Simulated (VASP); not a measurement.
Energy against volume of AlB2 (AlB2 type). Calculation: TPSS meta-GGA, VASP's PBE PAW potentials (set 64) (plane waves; VASP). Settings: 520 eV cut-off, 12×12×9 Γ-centred mesh, first-order Methfessel-Paxton smearing of 0.10 eV, potentials Al B.

Shape and ions are relaxed at each volume.

```json
[
 {"V (Å³/atom)": "8.257", "E (eV/atom)": "-7.94089"},
 {"V (Å³/atom)": "8.513", "E (eV/atom)": "-7.94556"},
 {"V (Å³/atom)": "8.768", "E (eV/atom)": "-7.94200"},
 {"V (Å³/atom)": "9.023", "E (eV/atom)": "-7.93129"}
]
```

Problem. Fit these four points and predict the energy of the run at 8.002 Å³/atom.

Solution. A cubic in V^(−2/3), the third-order Birch-Murnaghan form, passes through the four points with V0 = 8.52 Å³/atom and B0 = 171 GPa, and gives -7.9268 eV/atom there. The run gave -7.9261 eV/atom, +0.7 meV/atom from the fit; all five points give B0 = 174 GPa.

The compound is AlB2 in the AlB2 type structure. It was relaxed first.
